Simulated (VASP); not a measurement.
Data:

```
CELL_PARAMETERS angstrom
      3.67248     0.00000     0.00000
     -1.83624     3.18046     0.00000
      0.00000     0.00000     5.60143
ATOMIC_POSITIONS crystal
  Tb 0.31271 0.64170 0.23276
  Tb 0.68729 0.35830 0.76724
```

The numbers are results of PBE GGA, VASP's PBE PAW potentials (set 64) (plane waves; VASP), not measurements. Numerical set-up: 300 eV cut-off, 5×5×3 Γ-centred mesh, Fermi-Dirac smearing of 0.10 eV, potentials Tb.

At this cut-off the stress carries a Pulay error, which pulls relaxed volumes low. The run has a spin-polarised start.

Question: Give the force on each atom (eV/Å).

Answer: 
```tsv
atom	Fx	Fy	Fz
Tb1	0.068	0.114	0.681
Tb2	-0.068	-0.114	-0.681
```

Question: Give the stress tensor in GPa (positive for a compressed cell).

Answer: 
```
-0.20   0.26   0.15
 0.26  -1.34   0.29
 0.15   0.29   2.46
```
The pressure is its mean diagonal, 0.31 GPa.

The structure comes from a computed database's Tb entry; how it stands against other phases isn't given here. The cell was not relaxed at this level, atoms are displaced from their ideal sites.
